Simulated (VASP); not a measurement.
A VASP calculation is set up with these files.

### POSCAR
```
ZrN
1
    0.0000000000     2.2900000000     2.2900000000
    2.2900000000     0.0000000000     2.2900000000
    2.2900000000     2.2900000000     0.0000000000
Zr N
1 1
Direct
  0.0000000000   0.0000000000   0.0000000000
  0.5000000000   0.5000000000   0.5000000000
```

File KPOINTS:
```
Automatic mesh
0
Gamma
10 10 10
0 0 0
```

### INCAR
```
SYSTEM = ZrN
PREC = Accurate
ENCUT = 520
EDIFF = 1E-6
NELM = 100
ALGO = Normal
LREAL = .FALSE.
LASPH = .TRUE.
ISMEAR = 1
SIGMA = 0.1
LMAXMIX = 4
LWAVE = .FALSE.
LCHARG = .FALSE.
ISIF = 2
METAGGA = R2SCAN
LEPSILON = .TRUE.
```

POTCAR, in this order: Zr_sv N (PBE.64 set). Program: vasp_std.

Output of the run:

File standard output:
```
 POSCAR found type information on POSCAR ZrN
 POSCAR found :  2 types and       2 ions
 Reading from existing POTCAR
 Reading from existing POTCAR

 -----------------------------------------------------------------------------
|                                                                             |
|               ----> ADVICE to this user running VASP <----                  |
|                                                                             |
|     You enforced a specific xc type in the INCAR file but a different       |
|     type was found in the POTCAR file.                                      |
|     I HOPE YOU KNOW WHAT YOU ARE DOING!                                     |
|                                                                             |
 -----------------------------------------------------------------------------

 LDA part: xc-table for (None), standard interpolation
 POSCAR, INCAR and KPOINTS ok, starting setup
 WAVECAR not read
 entering main loop
       N       E                     dE             d eps       ncg     rms          rms(c)
DAV:   1     0.114388015289E+03    0.11439E+03   -0.97578E+03  1128   0.145E+03
DAV:   2    -0.386622170616E+02   -0.15305E+03   -0.14430E+03  1328   0.378E+02
DAV:   3    -0.463202542551E+02   -0.76580E+01   -0.74321E+01  1608   0.801E+01
DAV:   4    -0.466428438668E+02   -0.32259E+00   -0.32204E+00  1544   0.152E+01
DAV:   5    -0.466510666263E+02   -0.82228E-02   -0.82224E-02  1564   0.202E+00    0.238E+01
DAV:   6    -0.356559372286E+02    0.10995E+02   -0.12419E+01  1424   0.348E+01    0.737E+00
DAV:   7    -0.358137268662E+02   -0.15779E+00   -0.53503E-01  1316   0.674E+00    0.439E+00
DAV:   8    -0.358522468990E+02   -0.38520E-01   -0.25407E-01  1316   0.471E+00    0.147E+00
DAV:   9    -0.358322912540E+02    0.19956E-01   -0.70520E-02  1396   0.187E+00    0.392E-01
DAV:  10    -0.358334545170E+02   -0.11633E-02   -0.86175E-03  1376   0.802E-01    0.298E-01
DAV:  11    -0.358333989174E+02    0.55600E-04   -0.24030E-03  1304   0.456E-01    0.287E-02
DAV:  12    -0.358333934324E+02    0.54851E-05   -0.64411E-05  1328   0.927E-02    0.194E-02
DAV:  13    -0.358333933792E+02    0.53195E-07   -0.58265E-06  1356   0.236E-02
   1 F= -.35833393E+02 E0= -.35833045E+02  d E =-.104662E-02

 -----------------------------------------------------------------------------
|                                                                             |
|     EEEEEEE  RRRRRR   RRRRRR   OOOOOOO  RRRRRR      ###     ###     ###     |
|     E        R     R  R     R  O     O  R     R     ###     ###     ###     |
|     E        R     R  R     R  O     O  R     R     ###     ###     ###     |
|     EEEEE    RRRRRR   RRRRRR   O     O  RRRRRR       #       #       #      |
|     E        R   R    R   R    O     O  R   R                               |
|     E        R    R   R    R   O     O  R    R      ###     ###     ###     |
|     EEEEEEE  R     R  R     R  OOOOOOO  R     R     ###     ###     ###     |
|                                                                             |
|     You have switched on METAGGA and linear-response routines. This         |
|     combination is currently not supported. If you have selected            |
|     LEPSILON=.TRUE., you can try using LCALCEPS=.TRUE. instead. In all      |
|     other cases, VASP will stop. SOOO sorry...                              |
|                                                                             |
|       ---->  I REFUSE TO CONTINUE WITH THIS SICK JOB ... BYE!!! <----       |
|                                                                             |
 -----------------------------------------------------------------------------
```

Question: Read input and log: which fault does this run have?
A. LEPSILON was set with a meta-GGA
B. ICHARG = 11 asks for a fixed density, but there is no CHGCAR
C. the lattice vectors carry noise near SYMPREC
D. the tetrahedron method needs a mesh, and KPOINTS holds a single point

Answer: A, LEPSILON was set with a meta-GGA. VASP stops with an error: You have switched on METAGGA and linear-response routines. This combination is currently not supported. If you have selected LEPSILON=.TRUE., you can try using LCALCEPS=.TRUE. instead. In all other cases, VASP will stop. SOOO sorry... ----> I REFUSE TO CONTINUE WITH THIS SICK JOB ... BYE!!! <----

To mend it, use a GGA with LEPSILON, or finite fields (LCALCEPS) with the meta-GGA. The plain static run on this cell (PBE GGA, plane waves, VASP's PBE PAW potentials (set 64)) converges, and its OSZICAR ends with
```
   1 F= -.20364011E+02 E0= -.20363681E+02  d E =-.988252E-03
```

The compound is ZrN in the rock salt structure. The cell was not relaxed at this level. The electron count is odd and the run is not spin-polarised, which forces a metal.
